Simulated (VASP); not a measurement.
Consider the following.

```
CELL_PARAMETERS angstrom
     -1.88757     1.88757     1.88757
      1.88757    -1.88757     1.88757
      1.88757     1.88757    -1.88757
ATOMIC_POSITIONS crystal
  Sb 0.00000 0.00000 0.00000
```

Level of theory: r2SCAN meta-GGA, VASP's PBE PAW potentials (set 64) (plane waves; VASP). Numerical set-up: 400 eV cut-off, 15×15×15 Γ-centred mesh, tetrahedra with Blöchl corrections, potentials Sb.

**Question.** The job: Sb (space group Im-3m), 1 atom, r2SCAN, static run, 400 eV, 15×15×15 Γ-centred mesh. Roughly how much core time does it take on a busy server core?

**Answer.** About 2 core-minutes (one run on a shared machine, a rough figure). It had 120 irreducible k-points, 6 bands, up to 497 plane waves and 21 electronic steps.

The structure comes from a computed database's Sb entry (Im-3m); how it stands against other phases isn't given here. It was relaxed first.
